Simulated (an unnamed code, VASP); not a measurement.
# Cross-check of Na (linear Na chain) between VASP and the unnamed code, part 2 of 2

Wanted: the spread between two codes on one cell, functional and k mesh. The structure shown is the end of the unnamed-code relaxation below.

VASP 6.6.1 and the unnamed code.

So far: The structure; the unnamed code: relaxation, PBE; VASP: single point, PBE, pair 1; Comparison; the unnamed code: relaxation, LDA; VASP: single point, LDA.

## Step 6: VASP: single point, LDA (continued)

Level of this step: LDA, zero-moment start; plane waves and PAW (Na_pv) (VASP).

Numbers of over 12 decimals in the logs are rounded to 6 here.

From OUTCAR (step 6):

```text
  Total       -0.4430328     -0.4430328      0.0029470      0.0000000     -0.0000000      0.0000000
  in kB       -3.8711632     -3.8711632      0.0257507      0.0000000     -0.0000000      0.0000000
  external PRESSURE =      -2.5721919 kB  Pullay stress =       0.0000000 kB

  FREE ENERGIE OF THE ION-ELECTRON SYSTEM (eV)
  ---------------------------------------------------
  free  energy   TOTEN  =        -0.9037403320 eV

  energy  without entropy=       -0.9001553617  energy(sigma->0) =       -0.90194785

 magnetization (x)
# of ion       s       p       d       tot
------------------------------------------
    1       -0.000   0.000   0.000  -0.000

[... 1 part as in an earlier step ...]

[... 3 further parts left out ...]
[key lines of the parts left out:]
E-fermi :  -2.6060
```

This run allows spin, but its moments start at zero, where symmetry between the spins tends to hold them. Its electron count is odd, so without a moment it is a metal by construction.

## Step 7: Side by side

What differs besides the data sets and the points named for the pairs above, as far as they apply: the two LDA forms differ slightly; the data sets hold 9 valence electrons in the unnamed code (on its default PAW (the set named soft_2) files) and 7 in VASP; VASP's log shows a relativistic correction to its local exchange, the unnamed code's none. Total energies have different zeros and are not compared.

The two programs side by side:

```tsv
quantity	unnamed code	VASP	difference
pressure (GPa)	-0.25	-0.26	0.00
```

## Step 8: unnamed code: relaxation, PBE

This run makes the geometry at which the two programs are then compared. The cell compared in this pair holds 188.29 Å³, against 183.36 Å³ for the pair before.

The structure compared here is the end of the unnamed-code relaxation.

Input file input.yaml:

```yaml
crystal:
  lattice:
    - [7.5, 0.0, 0.0]
    - [0.0, 7.5, 0.0]
    - [0.0, 0.0, 3.0876]
  atoms:
    - { symbol: Na, position: [0.5, 0.5, 0.0], spin: 0.5 }
magnetization:
  spin_polarized: true
kpoints:
  mp_grid: { grid: [1, 1, 26] }
scf:
  occupations: { method: fermi_dirac, width: 0.05 }
hamiltonian:
  xc: pbe
  pseudopotentials: { kind: nc }
relax:
  cell: { fix: [a, b, alpha, beta, gamma] }
  max_steps: 60
```

Command:

```
$ dft run input.yaml --threads 4 --pin off --max-ram 8192MiB --backend cpu --events-out ev --progress --plain --runs-dir out
```

The program printed:

```text
[...]
Crystal: 1 atoms, lattice volume = 173.678 Å³
Basis set: ecut = 1197.300995 eV, 16333 PW (Γ), exchange–correlation on 180×180×72 points (8 copies of the dense FFT grid, shifted against one another)
Bands: 9, of which v1, the nominal top of the filled ones, is band 5 counted from 1 (4 counted from 0)
Symmetry: 16 space group operations
[...]
-0.360440       0.000000       0.000000
        0.000000      -0.360440       0.000000
        0.000000       0.000000       0.047246
  P = ⅓ Tr σ = -0.2245 GPa (-2.245 kbar)
--- Relaxed structure (4 steps of the walk, 4 accepted, 1 SCFs on fresh bases) ---
[...]
cell:  # Å, volume = 188.2923 Å³
    - [7.5, 0.0, 0.0]
    - [0.0, 7.5, 0.0]
    - [0.0, 0.0, 3.347419]
  atoms:
    - { symbol: Na, position: [0.5, 0.5, 0.0] }
[key lines of the parts left out:]
SCF converged after 5 iterations
Magnetization: -0.0000 μB (4.5000 up, 4.5000 down)
Free energy (F): -1243.475003 eV
Fermi energy:    -2.219283 eV
```

Run time: 61 s. Hardware: 4 threads of AMD EPYC 7R43 (Zen 3), shared host.

## Step 9: VASP: single point, PBE, pair 3

The same cell, functional, mesh and smearing now go to VASP, with its own data sets.

Input file INCAR:

```
SYSTEM = Na
PREC = Accurate
ENCUT = 500
EDIFF = 1E-06
NELM = 200
ISMEAR = -1
SIGMA = 0.05
LREAL = .FALSE.
ALGO = Normal
GGA = PE
NBANDS = 10
ISPIN = 2
MAGMOM = -0
LORBIT = 11
LWAVE = .FALSE.
LCHARG = .FALSE.
ISIF = 2
LASPH = .TRUE.
GGA_COMPAT = .FALSE.
KPAR = 2
```

Input file POSCAR:

```
Na
1.0
    7.5000000000      0.0000000000      0.0000000000
    0.0000000000      7.5000000000      0.0000000000
    0.0000000000      0.0000000000      3.3474187079
Na
1
Direct
    0.5000000000      0.5000000000      0.0000000000
```

Input file KPOINTS:

```
Automatic mesh
0
Gamma
1 1 26
0 0 0
```

PAW data sets: Na_pv (PBE family, release 64).

Command:

```
$ mpirun -np 2 vasp_std
```

The program printed:

```text
[... set-up lines as in an earlier step ...]
 entering main loop
       N       E                     dE             d eps       ncg     rms          rms(c)
DAV:   1     0.825366714348E+01    0.82537E+01   -0.32891E+03   776   0.404E+02
DAV:   2    -0.562232806703E+00   -0.88159E+01   -0.87926E+01   592   0.840E+01
DAV:   3    -0.830552372111E+00   -0.26832E+00   -0.26820E+00   652   0.174E+01
DAV:   4    -0.835164250758E+00   -0.46119E-02   -0.46116E-02   666   0.206E+00
[...]
DAV:  11    -0.842248151851E+00   -0.13105E-05   -0.86436E-07   600   0.348E-03    0.913E-04
DAV:  12    -0.842249188228E+00   -0.10364E-05   -0.11030E-06   586   0.213E-03    0.455E-04
DAV:  13    -0.842249401617E+00   -0.21339E-06   -0.13855E-07   574   0.101E-03
   1 F= -.84224940E+00 E0= -.84027085E+00  d E =-.395710E-02  mag=    -0.0000
```

From OUTCAR (step 9):

```text
  Total       -0.4343934     -0.4343934      0.0449846      0.0000000      0.0000000      0.0000000
  in kB       -3.6962491     -3.6962491      0.3827733      0.0000000      0.0000000      0.0000000
  external PRESSURE =      -2.3365750 kB  Pullay stress =       0.0000000 kB

  FREE ENERGIE OF THE ION-ELECTRON SYSTEM (eV)
  ---------------------------------------------------
  free  energy   TOTEN  =        -0.8422494016 eV

  energy  without entropy=       -0.8382923017  energy(sigma->0) =       -0.84027085

 magnetization (x)
# of ion       s       p       d       tot
------------------------------------------
    1        0.000   0.000   0.000   0.000

[... 2 parts as in an earlier step ...]

[... 2 further parts left out ...]
[key lines of the parts left out:]
E-fermi :  -2.4853
```

## Step 10: Side by side

What differs besides the data sets and the points named for the pairs above, as far as they apply: the data sets hold 9 valence electrons in the unnamed code (on its NC files) and 7 in VASP; the cutoff is 1197.3 eV in the unnamed code and 500 eV in VASP. Total energies have different zeros and are not compared.

Compared:

```tsv
quantity	unnamed code	VASP	difference
pressure (GPa)	-0.22	-0.23	+0.01
```

## Step 11: What came out

```yaml
difference_in_pressure_single_point_pbe_pair_1: 0.0015 GPa
difference_in_pressure_single_point_lda: 0.0047 GPa
difference_in_pressure_single_point_pbe_pair_3: 0.0091 GPa
```

In words: The difference in pressure is 0.0091 GPa (single point, PBE, pair 3), within the 1 GPa picked in this series as the mark of a large difference. The data sets hold unlike numbers of valence electrons (9 in the unnamed code and 7 in VASP), so part of the differences may come from the potentials. 2 further pairs of this series are not shown here. Such differences can come from data sets, numerical settings and the points named under the comparisons, not from the functional's error against experiment.

[Lines on the potential files, build, host, timing and source positions are cut from VASP's logs without a mark.]

[Logs are printed without paths, hosts, clocks, repeated set-up lines and the standing remarks that a program may print on its own settings, such as how far it seeks lower states.]

[Hosts, paths, dates, database ids (printed as entryN), source tags and the programs' standing remarks are cut or masked in the printed files.]

[VASP runs that did not converge can be left out without a line of their own.]
